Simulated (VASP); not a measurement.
# LaIrS3 (Pm-3m) in VASP: single point with LDA

Aim: the single point of LaIrS3 with LDA.

Everything below comes from runs of VASP 6.6.1. Logs are shortened: lines on timing, memory, paths and dates and some standing lists are left out, and cuts for length are marked.

## Step 1: The structure

It takes space group Pm-3m (No. 221, cubic). The conventional cell has a = 4.613 Å, b = 4.613 Å, c = 4.613 Å, α = 90.00°, β = 90.00°, γ = 90.00°. La (site symmetry m-3m) is surrounded by 12 S at 3.26 Å. Around Ir (site symmetry m-3m) lie 6 S at 2.31 Å. Around S (site symmetry 4/mmm) lie 2 Ir at 2.31 Å.

The cell was built by a generator and needn't be a form met in nature.

## Step 2: Single point, LDA

Input file INCAR:

```
PREC = Accurate ; ENCUT = 520
EDIFF = 1E-6 ; ISMEAR = 0
SIGMA = 0.08 ; LREAL = F
LASPH = T ; NELM = 80
ALGO = Normal ; ISIF = 2
LWAVE = F ; LCHARG = F
NBANDS = 27
```

Input file KPOINTS:

```
regular mesh
0
Gamma
  6 6 6
```

Input file POSCAR:

```
LaIrS3
1.0
    0.0000000000     -4.6128115500      0.0000000000
    0.0000000000      0.0000000000      4.6128115500
   -4.6128115500      0.0000000000      0.0000000000
La Ir S
1 1 3
Direct
    0.0000000000      0.0000000000      0.0000000000
    0.5000000000      0.5000000000      0.5000000000
    0.5000000000      0.5000000000      0.0000000000
    0.5000000000      0.0000000000      0.5000000000
    0.0000000000      0.5000000000      0.5000000000
```

Potentials or basis: VASP PAW LDA potentials, release 64 (La, Ir, S).

Command:

```console
cat potpaw_LDA.64/La/POTCAR potpaw_LDA.64/Ir/POTCAR potpaw_LDA.64/S/POTCAR > POTCAR
mpirun -np 1 vasp_std > vasp.out
```

OUTCAR:

```text
PREC = Accurate
   ENCUT = 520
   EDIFF = 1E-6
   ISMEAR = 0
   LREAL = F
   LASPH = T
   NELM = 80
   ISIF = 2

 ion  position               nearest neighbor table
   1  0.000  0.000  0.000-
   2  0.500  0.500  0.500-   3 2.31   4 2.31   5 2.31   3 2.31   4 2.31   5 2.31
   3  0.500  0.500  0.000-   2 2.31   2 2.31
   4  0.500  0.000  0.500-   2 2.31   2 2.31
   5  0.000  0.500  0.500-   2 2.31   2 2.31

  LATTYP: Found a simple cubic cell.
 ALAT       =     4.6128115500

  Lattice vectors:

 A1 = (   0.0000000000,  -4.6128115500,   0.0000000000)
 A2 = (   0.0000000000,   0.0000000000,   4.6128115500)
 A3 = (  -4.6128115500,   0.0000000000,   0.0000000000)

Analysis of symmetry for initial positions (statically):
=====================================================================
 Subroutine PRICEL returns:
 Original cell was already a primitive cell.

 Routine SETGRP: Setting up the symmetry group for a
 simple cubic supercell.

 Subroutine GETGRP returns: Found 48 space group operations
 (whereof 48 operations were pure point group operations)
 out of a pool of 48 trial point group operations.

The static configuration has the point symmetry O_h .

Analysis of symmetry for dynamics (positions and initial velocities):
=====================================================================
 Subroutine PRICEL returns:
 Original cell was already a primitive cell.

 Routine SETGRP: Setting up the symmetry group for a
 simple cubic supercell.

 Subroutine GETGRP returns: Found 48 space group operations
 (whereof 48 operations were pure point group operations)
 out of a pool of 48 trial point group operations.

The dynamic configuration has the point symmetry O_h .

 Subroutine INISYM returns: Found 48 space group operations
 (whereof 48 operations are pure point group operations),
 and found     1 'primitive' translations

----------------------------------------------------------------------------------------

                                     Primitive cell

  volume of cell :      98.1515

  direct lattice vectors                    reciprocal lattice vectors
     0.000000000 -4.612811550  0.000000000     0.000000000 -0.216787525  0.000000000
     0.000000000  0.000000000  4.612811550     0.000000000  0.000000000  0.216787525
    -4.612811550  0.000000000  0.000000000    -0.216787525  0.000000000  0.000000000

  length of vectors
     4.612811550  4.612811550  4.612811550     0.216787525  0.216787525  0.216787525

  position of ions in fractional coordinates (direct lattice)
     0.000000000  0.000000000  0.000000000
     0.500000000  0.500000000  0.500000000
     0.500000000  0.500000000  0.000000000
     0.500000000  0.000000000  0.500000000
     0.000000000  0.500000000  0.500000000

  ion indices of the primitive-cell ions
   primitive index   ion index
                 1           1
                 2           2
                 3           3
                 4           4
                 5           5

----------------------------------------------------------------------------------------

 KPOINTS: regular mesh

Automatic generation of k-mesh.
 Grid dimensions read from file:
 generate k-points for:    6    6    6

 Generating k-lattice:

  Cartesian coordinates                     Fractional coordinates (reciprocal lattice)
     0.000000000 -0.036131254  0.000000000     0.166666667  0.000000000  0.000000000
     0.000000000  0.000000000  0.036131254     0.000000000  0.166666667  0.000000000
    -0.036131254  0.000000000  0.000000000     0.000000000  0.000000000  0.166666667

  Length of vectors
     0.036131254  0.036131254  0.036131254

  Shift w.r.t. Gamma in fractional coordinates (k-lattice)
     0.000000000  0.000000000  0.000000000

 Subroutine IBZKPT returns following result:
 ===========================================

 Found     20 irreducible k-points:

 Following reciprocal coordinates:
            Coordinates               Weight
  0.000000  0.000000  0.000000      1.000000
  0.166667  0.000000  0.000000      6.000000
  0.333333  0.000000  0.000000      6.000000
  0.500000  0.000000  0.000000      3.000000
  0.166667  0.166667  0.000000     12.000000
  0.333333  0.166667  0.000000     24.000000
[... 12 lines left out ...]
  0.500000  0.500000  0.333333      6.000000
  0.500000  0.500000  0.500000      1.000000
   k-points           NKPTS =     20   k-points in BZ     NKDIM =     20   number of bands    NBANDS=     27
   number of dos      NEDOS =    301   number of ions     NIONS =      5
   total plane-waves  NPLWV =  46656
   dimension x,y,z NGX =    36 NGY =   36 NGZ =   36
   dimension x,y,z NGXF=    72 NGYF=   72 NGZF=   72
   ions per type =               1   1   3
   NGX,Y,Z   is equivalent  to a cutoff of  12.97, 12.97, 12.97 a.u.
   NGXF,Y,Z  is equivalent  to a cutoff of  25.95, 25.95, 25.95 a.u.
 SYSTEM =  unknown system
   PREC   = accura    normal or accurate (medium, high low for compatibility)
   ISTART =      0    job   : 0-new  1-cont  2-samecut
   ICHARG =      2    charge: 1-file 2-atom 10-const
   ISPIN  =      1    spin polarized calculation?
   LNONCOLLINEAR =      F non collinear calculations
   LSORBIT =      F    spin-orbit coupling
   LASPH  =      T    aspherical Exc in radial PAW
   ENCUT  =  520.0 eV  38.22 Ry    6.18 a.u.   8.58  8.58  8.58*2*pi/ulx,y,z
   NELM   =     80;   NELMIN=  2; NELMDL= -5     # of ELM steps
   EDIFF  = 0.1E-05   stopping-criterion for ELM
   LREAL  =      F    real-space projection
   EDIFFG = 0.1E-04   stopping-criterion for IOM
   NSW    =      0    number of steps for IOM
   IBRION =     -1    ionic relax: 0-MD 1-quasi-New 2-CG
   NFREE  =      0    steps in history (QN), initial steepest desc. (CG)
   ISIF   =      2    stress and relaxation
   ISYM   =      2    0-nonsym 1-usesym 2-fastsym
   POTIM  = 0.5000    time-step for ionic-motion
   TEBEG  =    0.0;   TEEND  =   0.0 temperature during run
   PSTRESS=    0.0 pullay stress
   NELECT =      38.0000    total number of electrons
   NUPDOWN=      -1.0000    fix difference up-down
   EMIN   =  10.00;   EMAX   =-10.00  energy-range for DOS
   EFERMI =   0.00;   METHOD = LEGACY
   ISMEAR =     0;   SIGMA  =   0.08  broadening in eV -4-tet -1-fermi 0-gaus
   EFERMI_NEDOS =   21; number of points for ismear=-14 and -15
   IALGO  =     38    algorithm
   IMIX   =      4    mixing-type and parameters
     AMIX     =   0.40;   BMIX     =  1.00
     AMIX_MAG =   1.60;   BMIX_MAG =  1.00
  volume/ion in A,a.u.               =      19.63       132.47
  Fermi-wavevector in a.u.,A,eV,Ry     =   1.193174  2.254771 19.370116  1.423663
  Thomas-Fermi vector in A             =   2.329194
   LORBIT       =      0    0 simple, 1 ext, 2 COOP (PROOUT), +10 PAW based schemes
   GGA     = CA    functional components
   LHFCALC =     F    Hartree Fock is set to
   AEXX    =    0.0000 exact exchange contribution
   IVDW    =     0    specifies the selected vdW correction
   LEPSILON=     F    determine dielectric tensor
   LRPA    =     F    only Hartree local field effects (RPA)
 non-spin polarized calculation
 Gauss-broadening in eV      SIGMA  =   0.08
  energy-cutoff  :      520.00
  volume of cell :       98.15
 maximum number of plane-waves:      2680
 NGX is ok and might be reduce to    36
   NGX = 17   NGY = 17   NGZ = 17

 number of electron      37.9999993 magnetization

 Free energy of the ion-electron system (eV)
  ---------------------------------------------------
  ext. energy  EPLUGINS =         0.00000000
  ---------------------------------------------------
  free energy    TOTEN  =       -34.38213947 eV

  energy without entropy =      -34.36694733  energy(sigma->0) =      -34.37454340

 E-fermi :   7.5892     XC(G=0): -11.0394

 val. band max:        7.5459697149   @ k =   0.5000   0.5000   0.1667
 cond. band min:       7.6030849142   @ k =   0.5000   0.5000   0.3333
 fundamental gap:      0.0571151992
 Fermi energy:         7.5891748900

 k-point     1 :       0.0000    0.0000    0.0000
  band No.  band energies     occupation
      1     -24.9985      2.00000
      2      -8.6784      2.00000
      3      -8.6784      2.00000
      4      -8.6784      2.00000
      5      -6.9398      2.00000
      6      -5.0237      2.00000
[... 19 lines left out ...]
     26       9.6264      0.00000
     27       9.6266      0.00000

 k-point     2 :       0.1667    0.0000    0.0000
  band No.  band energies     occupation
      1     -24.9969      2.00000
      2      -8.7945      2.00000
      3      -8.6730      2.00000
      4      -8.6730      2.00000
      5      -6.7139      2.00000
      6      -5.0084      2.00000
[... 19 lines left out ...]
     26       9.5855      0.00000
     27       9.7395      0.00000

 k-point     3 :       0.3333    0.0000    0.0000
  band No.  band energies     occupation
      1     -24.9938      2.00000
      2      -8.9873      2.00000
      3      -8.6621      2.00000
      4      -8.6621      2.00000
      5      -6.2152      2.00000
      6      -4.9773      2.00000
[... 19 lines left out ...]
     26       9.5559      0.00000
     27       9.7407      0.00000

 k-point     4 :       0.5000    0.0000    0.0000
  band No.  band energies     occupation
      1     -24.9922      2.00000
      2      -9.0709      2.00000
      3      -8.6567      2.00000
      4      -8.6567      2.00000
      5      -5.8859      2.00000
      6      -5.0551      2.00000
[... 19 lines left out ...]
     26       9.5802      0.00000
     27       9.7575      0.00000
[... 396 lines left out ...]
      4      -8.7596      2.00000
      5      -5.2914      2.00000
      6      -4.9427      2.00000
[... 19 lines left out ...]
     26       9.7685      0.00000
     27      10.7861      0.00000

 k-point    19 :       0.5000    0.5000    0.3333
  band No.  band energies     occupation
      1     -24.9825      2.00000
      2      -8.8194      2.00000
      3      -8.8194      2.00000
      4      -8.7544      2.00000
      5      -5.1920      2.00000
      6      -4.8677      2.00000
[... 19 lines left out ...]
     26       9.7000      0.00000
     27      10.5176      0.00000

 k-point    20 :       0.5000    0.5000    0.5000
  band No.  band energies     occupation
      1     -24.9812      2.00000
      2      -8.7935      2.00000
      3      -8.7935      2.00000
      4      -8.7935      2.00000
      5      -4.9284      2.00000
      6      -4.9284      2.00000
[... 19 lines left out ...]
     26       9.8216      0.00000
     27      10.3344      0.00000

------------------------ aborting loop because EDIFF is reached ----------------------------------------

  FORCE on cell =-STRESS in cart. coord.  units (eV):
  Direction    XX          YY          ZZ          XY          YZ          ZX
  --------------------------------------------------------------------------------------
  -------------------------------------------------------------------------------------
  Total        0.0604126      0.0604126      0.0604126      0.0000000     -0.0000000      0.0000000
  in kB        0.9861458      0.9861458      0.9861458      0.0000000     -0.0000000      0.0000000
  external PRESSURE =       0.9861458 kB  Pullay stress =       0.0000000 kB

 VOLUME and BASIS-vectors are now :
 -----------------------------------------------------------------------------
  energy-cutoff  :      520.00
  volume of cell :       98.15
      direct lattice vectors                 reciprocal lattice vectors
     0.000000000 -4.612811550  0.000000000     0.000000000 -0.216787525  0.000000000
     0.000000000  0.000000000  4.612811550     0.000000000  0.000000000  0.216787525
    -4.612811550  0.000000000  0.000000000    -0.216787525  0.000000000  0.000000000

 POSITION                                       TOTAL-FORCE (eV/Angst)
 -----------------------------------------------------------------------------------
      0.00000      0.00000      0.00000         0.000000      0.000000      0.000000
     -2.30641     -2.30641      2.30641         0.000000      0.000000      0.000000
      0.00000     -2.30641      2.30641         0.000000      0.000000      0.000000
     -2.30641     -2.30641      0.00000         0.000000      0.000000      0.000000
     -2.30641      0.00000      2.30641         0.000000      0.000000      0.000000
 -----------------------------------------------------------------------------------
    total drift:                               -0.000000     -0.000000      0.000000

  FREE ENERGIE OF THE ION-ELECTRON SYSTEM (eV)
  ---------------------------------------------------
  free  energy   TOTEN  =       -34.3821394746 eV

  energy  without entropy=      -34.3669473296  energy(sigma->0) =      -34.37454340
```

Run time: 57 s. Hardware: 1 thread of AMD EPYC 9R45 (Zen 5), shared host; peak memory 0.18 GiB.

What came out:

* Free energy: -34.3821 eV
* Pressure: 0.1 GPa
* Band gap on the k mesh: none (metal or under the smearing width)

Levels at points of the mesh, in eV from the Fermi level:
```csv
k point,band 17,band 18,band 19,band 20,band 21,band 22
"(0.00, 0.00, 0.00)",-1.19,-1.19,-0.67,-0.67,-0.67,1.46
"(0.50, 0.00, 0.00)",-1.41,-0.97,0.23,0.23,0.93,1.81
"(0.50, 0.50, 0.00)",-0.39,-0.17,-0.10,-0.10,1.79,1.79
"(0.50, 0.50, 0.50)",0.23,0.23,0.23,1.91,1.91,1.91
```
